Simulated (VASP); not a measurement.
Here is a VASP 6.6.1 calculation.

File INCAR:

```
PREC     = Accurate       # precision mode
ENCUT    = 400            # plane-wave cutoff, eV
EDIFF    = 1E-7           # SCF threshold, eV
ISMEAR   = 0              # smearing method
SIGMA    = 0.01           # smearing width, eV
LREAL    = F              # projectors in reciprocal space
LASPH    = T              # aspherical terms in the spheres
NELM     = 80             # most SCF steps
ALGO     = Normal         # electronic algorithm
ISIF     = 2              # what is computed and relaxed
LWAVE    = F              # write WAVECAR
LCHARG   = F              # write CHGCAR
GGA      = PE             # functional
IVDW     = 12             # dispersion correction
IBRION   = 2              # ionic algorithm
NSW      = 120            # ionic steps
EDIFFG   = -0.03          # ionic threshold
ISYM     = 0
```

File KPOINTS:

```
Automatic mesh
0
Gamma
  1 1 1
```

POSCAR

```
GaH9C3
1.0
   15.3575586442      0.0000000000      0.0000000000
    0.0000000000     15.8575586442      0.0000000000
    0.0000000000      0.0000000000     16.3575586442
Ga C H
1 3 9
Selective dynamics
Direct
    0.5011845481      0.5029009638      0.4996492373  F F F
    0.5511731089      0.4163964525      0.5797349136  T T T
    0.3935797611      0.5709329492      0.5327311253  T T T
    0.5561617889      0.5219372686      0.3872128487  T T T
    0.6056003446      0.3813368397      0.5532806938  T T T
    0.5744629525      0.4472414977      0.6354239118  T T T
    0.5013668679      0.3709187530      0.5982379358  T T T
    0.3861153496      0.6275199776      0.4951761775  T T T
    0.3342712332      0.5333935454      0.5257626535  T T T
    0.3970344875      0.5904631497      0.5967799652  T T T
    0.5097775541      0.5073578877      0.3384628096  T T T
    0.6138850746      0.4827099560      0.3780735717  T T T
    0.5753869289      0.5878806752      0.3794741562  T T T
```

Potentials or basis: VASP PAW PBE potentials, release 64 (Ga_d, C, H).

The run is started by

```bash
$ cat potpaw_PBE.64/Ga_d/POTCAR potpaw_PBE.64/C/POTCAR potpaw_PBE.64/H/POTCAR > POTCAR
$ mpirun -np 1 vasp_gam > vasp.out
```

Estimate the dispersion energy per atom.

-0.016 eV.

Predict the energy gained by relaxing.

7.8 meV/atom.

Step by step:
| step | energy change (eV) | largest force (eV/Å) | pressure (GPa) |
| --- | --- | --- | --- |
| 1 | 0.0000 | 0.7960 | -0.08 |
| 2 | -0.0087 | 0.6442 | -0.15 |
| 3 | -0.0305 | 0.2884 | -0.12 |
| 4 | -0.0490 | 0.2162 | -0.10 |
| 5 | -0.0640 | 0.5062 | -0.06 |
| 6 | -0.0716 | 0.3684 | -0.06 |
| 7 | -0.0798 | 0.2164 | -0.03 |
| 8 | -0.0840 | 0.1945 | -0.03 |
| 9 | -0.0936 | 0.1283 | -0.04 |
| 10 | -0.0997 | 0.1361 | -0.04 |
| 11 | -0.0999 | 0.1103 | -0.04 |
| 12 | -0.1005 | 0.0727 | -0.05 |
| 13 | -0.1006 | 0.0477 | -0.04 |
| 14 | -0.1007 | 0.0341 | -0.04 |
| 15 | -0.1007 | 0.0429 | -0.04 |
| 16 | -0.1008 | 0.0206 | -0.04 |

Caveat: the cutoff is under 1.25 times the usual one of these potentials, so pressure, stress and relaxed cells hold a basis-set (Pulay) error.

Run time: the PBE+D3(BJ) relaxation behind this (13 atoms in its input) took 30 min of wall time on one MPI rank of AMD EPYC 9R45 (Zen 5). The host was shared with other jobs, which can slow a run.
